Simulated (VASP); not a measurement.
Calculation: optB86b-vdW, VASP's PBE PAW potentials (set 64) (plane waves; VASP).

VASP ran on this input.

**POSCAR**
```
TlBr
1
    3.9625293771     0.0000000000     0.0000000000
    0.0000000000     3.9625293771     0.0000000000
    0.0000000000     0.0000000000     3.9625293771
Tl Br
1 1
Direct
  0.0000000000   0.0000000000   0.0000000000
  0.5000000000   0.5000000000   0.5000000000
```

INCAR:
```
SYSTEM = TlBr
PREC = Accurate
ENCUT = 520
EDIFF = 1E-7
NELM = 100
ALGO = Normal
LREAL = .FALSE.
LASPH = .TRUE.
ISMEAR = 0
SIGMA = 0.05
GGA = MK
PARAM1 = 0.1234
PARAM2 = 1.0
LUSE_VDW = .TRUE.
AGGAC = 0.0
LMAXMIX = 4
LWAVE = .FALSE.
LCHARG = .FALSE.
LORBIT = 11
ICHARG = 11
```

File KPOINTS:
```
k-points along high-symmetry lines
15
Line-mode
Reciprocal
  0.000000   0.000000   0.000000 ! GAMMA
  0.000000   0.500000   0.000000 ! X

  0.000000   0.500000   0.000000 ! X
  0.500000   0.500000   0.000000 ! M

  0.500000   0.500000   0.000000 ! M
  0.000000   0.000000   0.000000 ! GAMMA

  0.000000   0.000000   0.000000 ! GAMMA
  0.500000   0.500000   0.500000 ! R

  0.500000   0.500000   0.500000 ! R
  0.000000   0.500000   0.000000 ! X

  0.500000   0.500000   0.500000 ! R
  0.500000   0.500000   0.000000 ! M
```

POTCAR, in this order: Tl_d Br (PBE.64 set). Program: vasp_std. Read from the step before: CHGCAR.

Output

File OSZICAR:
```
       N       E                     dE             d eps       ncg     rms          rms(c)
DAV:   1     0.100820739210E+03    0.10082E+03   -0.99747E+03  2592   0.124E+03
DAV:   2     0.306305305558E+01   -0.97758E+02   -0.94917E+02  3138   0.248E+02
DAV:   3    -0.654508877941E+00   -0.37176E+01   -0.37129E+01  2766   0.425E+01
DAV:   4    -0.675013635743E+00   -0.20505E-01   -0.20504E-01  3018   0.384E+00
DAV:   5    -0.675207785363E+00   -0.19415E-03   -0.19415E-03  2856   0.367E-01
DAV:   6    -0.675211381034E+00   -0.35957E-05   -0.35957E-05  3030   0.485E-02
DAV:   7    -0.675211473599E+00   -0.92565E-07   -0.92585E-07  2946   0.740E-03
   1 F= -.67521147E+00 E0= -.67521147E+00  d E =-.327059E-17
```

### OUTCAR
```
 val. band max:        2.4018026571   @ k =   0.0000   0.5000   0.0000

 cond. band min:       4.2251931825   @ k =   0.0000   0.5000   0.0000



 k-point     1 :       0.0000    0.0000    0.0000
  band No.  band energies     occupation
      1     -11.3816      2.00000
      2      -7.6966      2.00000
      3      -7.6966      2.00000
      4      -7.5114      2.00000
      5      -7.5114      2.00000
      6      -7.5114      2.00000
      7      -2.3275      2.00000
      8       1.0739      2.00000
      9       1.0739      2.00000
     10       1.0739      2.00000
     11       9.4389      0.00000
     12       9.4389      0.00000
     13       9.6225      0.00000
     14       9.6225      0.00000

 k-point     2 :       0.0000    0.0357    0.0000
  band No.  band energies     occupation
      1     -11.3787      2.00000
      2      -7.6965      2.00000
      3      -7.6949      2.00000
      4      -7.5122      2.00000
      5      -7.5122      2.00000
      6      -7.5114      2.00000
      7      -2.3395      2.00000
      8       1.0797      2.00000
      9       1.0797      2.00000
     10       1.0806      2.00000
     11       9.1997      0.00000
     12       9.4468      0.00000
     13       9.6033      0.00000
     14       9.6033      0.00000

 k-point     3 :       0.0000    0.0714    0.0000
  band No.  band energies     occupation
      1     -11.3701      2.00000
      2      -7.6961      2.00000
      3      -7.6897      2.00000
      4      -7.5146      2.00000
      5      -7.5146      2.00000
      6      -7.5111      2.00000
      7      -2.3746      2.00000
      8       1.0970      2.00000
      9       1.0970      2.00000
     10       1.1011      2.00000
     11       8.8295      0.00000
     12       9.4704      0.00000
     13       9.5465      0.00000
     14       9.5465      0.00000

 k-point     4 :       0.0000    0.1071    0.0000
  band No.  band energies     occupation
      1     -11.3561      2.00000
...
```

The density is held fixed in this step, so its total energy and stress have no physical meaning. Unless said otherwise, spin-orbit coupling is left out, though it shifts the bands of the heavy elements here.

The compound is TlBr in the CsCl type structure. It was relaxed first.
